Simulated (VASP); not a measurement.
These are vdW-DF-cx, VASP's PBE PAW potentials (set 64) (plane waves; VASP) values and carry that method's errors.

A VASP calculation is set up with these files.

File POSCAR:
```
IrO2
1
    4.4861766342    -0.0000000000     0.0000000000
    0.0000000000     4.4861766342     0.0000000000
    0.0000000000     0.0000000000     3.1623835561
Ir O
2 4
Direct
  0.0000000000   0.0000000000   0.0000000000
  0.5000000000   0.5000000000   0.5000000000
  0.3086788686   0.3086788686   0.0000000000
  0.8086788686   0.1913211314   0.5000000000
  0.1913211314   0.8086788686   0.5000000000
  0.6913211314   0.6913211314   0.0000000000
```

**KPOINTS**
```
K-points
0
gamma
  6 6 9
0 0 0
```

### INCAR
```
# general
SYSTEM   = IrO2
PREC     = Accurate
ENCUT    = 520   # plane-wave cut-off (eV)
LREAL    = .FALSE.   # projection in real space or not
LASPH    = .TRUE.   # aspherical one-centre terms

# electronic loop
EDIFF    = 1E-6   # SCF stop (eV)
NELM     = 100   # most electronic steps
ALGO     = Normal
LMAXMIX  = 6

# smearing
ISMEAR   = 1   # Methfessel-Paxton
SIGMA    = 0.1   # width (eV)

# functional
GGA      = CX
LUSE_VDW = .TRUE.
AGGAC    = 0.0

# ions
IBRION   = 2   # conjugate gradients
NSW      = 60
ISIF     = 3
EDIFFG   = -0.02   # ionic stop

# output
LWAVE    = .FALSE.
LCHARG   = .FALSE.
```

POTCAR, in this order: Ir O (PBE.64 set). Program: vasp_std.

Unless said otherwise, spin-orbit coupling is left out, though it shifts the bands of the heavy elements here.

### Question
What does the run give for the energy per atom (σ→0), volume per atom, band gap (on the k-mesh)?

### Answer

```yaml
energy per atom (σ→0): -5.319 eV/atom
band gap (on the k-mesh): none (metal, semimetal or under 0.01 eV)
volume_per_atom: 10.71 Å³/atom
```

### OSZICAR
```
...
   4 F= -.31916108E+02 E0= -.31916421E+02  d E =-.659096E-02
       N       E                     dE             d eps       ncg     rms          rms(c)
DAV:   1    -0.319161135752E+02   -0.51634E-05   -0.46126E-02  2502   0.166E+00    0.728E-02
DAV:   2    -0.319162070709E+02   -0.93496E-04   -0.10902E-03  3252   0.285E-01    0.542E-02
DAV:   3    -0.319162025370E+02    0.45339E-05   -0.16424E-05  3321   0.396E-02    0.341E-02
DAV:   4    -0.319162004348E+02    0.21022E-05   -0.66771E-06  3087   0.218E-02    0.590E-03
DAV:   5    -0.319162004603E+02   -0.25502E-07   -0.85942E-07  1371   0.798E-03
   5 F= -.31916200E+02 E0= -.31916512E+02  d E =-.928157E-04
```

The compound is IrO2 in the rutile structure. This run relaxes it. Symmetry was kept, so distortions that lower it aren't found. The start is the result of an earlier pass.
